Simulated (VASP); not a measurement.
Consider the following.

```
CELL_PARAMETERS angstrom
      1.49999    -2.59806     0.00000
      1.49999     2.59806     0.00000
      0.00000     0.00000     3.26753
ATOMIC_POSITIONS crystal
  Al 0.00000 0.00000 0.00000
  B  0.33333 0.66667 0.50000
  B  0.66667 0.33333 0.50000
```

Calculation: PBEsol GGA, VASP's PBE PAW potentials (set 64) (plane waves; VASP). Numerical set-up: 650 eV cut-off, 13×13×10 Γ-centred mesh, first-order Methfessel-Paxton smearing of 0.10 eV, potentials Al B.

Finite-difference elastic constants of metals are sensitive to mesh and smearing; shear constants can be off by tens of GPa.

Q: Give the elastic stiffness tensor with the ions relaxed (GPa, in the frame of the cell).

A: 
|  | xx | yy | zz | yz | xz | xy |
|---|---|---|---|---|---|---|
| xx | 542 | 102 | 3.8 | 0.0 | 0.0 | 0.0 |
| yy | 102 | 542 | 3.8 | 0.0 | 0.0 | 0.0 |
| zz | 3.8 | 3.8 | 418 | 0.0 | 0.0 | 0.0 |
| yz | 0.0 | 0.0 | 0.0 | 13.8 | 0.0 | 0.0 |
| xz | 0.0 | 0.0 | 0.0 | 0.0 | 13.8 | 0.0 |
| xy | 0.0 | 0.0 | 0.0 | 0.0 | 0.0 | 220 |

Q: Predict the Hill bulk modulus, Hill shear modulus, Young's modulus, Poisson's ratio.

A: 
```
Item                  Result
------------------  --------
Hill bulk modulus    187 GPa
Hill shear modulus  87.1 GPa
Young's modulus      226 GPa
Poisson's ratio        0.299
```

The compound is AlB2 in the AlB2 type structure. It was relaxed first. The electron count is odd and the run is not spin-polarised, which forces a metal.
